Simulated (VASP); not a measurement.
**BIr: electric field gradients with PBEsol**

Crystal: BIr.

```
B Ir
1.0
     3.04133    0.00000    0.00000
    -1.52067    2.63387    0.00000
     0.00000    0.00000    2.70435
B Ir
1 1
Direct
  0.00000 0.00000 0.50000
  0.66667 0.33333 0.00000
```

```json
{"Program": "VASP 6.6.1", "Task": "electric field gradients", "Functional": "PBEsol", "Potentials or basis": "VASP PAW PBE potentials, release 64 (B, Ir)", "Cutoff": "520 eV", "k mesh": "14 × 14 × 13", "Occupations": "fermi-dirac, width 0.05 eV", "Spin": "no spin polarisation", "Dipole correction": "no", "Further INCAR settings": "ALGO = Normal; EDIFF = 1e-08; NBANDS = 13"}
```

```yaml
Pressure: -4.3 GPa
Band_gap_on_the_k_mesh: zero (bands 6 and 7 overlap by 1.25 eV)
Largest_electric_field_gradient_by_atom: B +2.6; Ir -300.2 V/Å²
```

Stress tensor (GPa, compression positive):
```
-4.36  0.00  0.00
 0.00 -4.36  0.00
 0.00  0.00 -4.24
```

Levels at points of the mesh, in eV from the Fermi level:
```
           k point  band 4  band 5  band 6  band 7  band 8  band 9
(0.00, 0.00, 0.00)   -5.05   -1.07   -1.07    2.72    5.72    5.72
(0.50, 0.00, 0.00)   -3.81   -1.59   -1.46    0.35    1.04    7.18
```

Electric field gradients, principal values (V/Å²):
| atom | least | middle | greatest (by size) |
| --- | --- | --- | --- |
| 1 B | -1.281 | -1.281 | 2.563 |
| 2 Ir | 150.106 | 150.106 | -300.212 |

Run time: 44 s on 1 thread of Intel Xeon 8259CL, with other jobs on the host, peak memory 0.18 GiB.

Caveat: the cell stands under tension; without QUAD_EFG the Cq values of the log hold for a quadrupole moment of 1 mb, not for the nuclei; the PAW data sets were made with another functional, which shifts forces and pressure a little; spin-orbit coupling is left out, which moves the levels of the heavy elements.
